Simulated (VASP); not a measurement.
A cell of TaC (rock salt) near equilibrium:

```xyz
2
Lattice="0.0000 2.2393 2.2393 2.2393 0.0000 2.2393 2.2393 2.2393 0.0000" Properties=species:S:1:pos:R:3 pbc="T T T"
Ta     0.0000     0.0000     0.0000
C      2.2393     2.2393     2.2393
```

Calculation: PBE GGA, VASP's PBE PAW potentials (set 64) (plane waves; VASP 6.6.1).

```tsv
run	ΔE (meV/atom)	σxx	σyy	σzz	largest shear component, with its sign (GPa)
as it is	0.0	-0.06	-0.06	-0.06	0.00
after one change	32.3	-5.03	-5.03	-22.41	0.00
```
Stress is in GPa, positive when the cell is compressed.

Task: What was changed between the two runs?
(A) uniaxial strain of -1.0 % along z
(B) biaxial strain of +3.0 % in the yz plane
(C) uniaxial strain of +4.0 % along z

Result: C, uniaxial strain of +4.0 % along z

The compound is TaC in the rock salt structure. The electron count is odd and the run is not spin-polarised, which forces a metal.
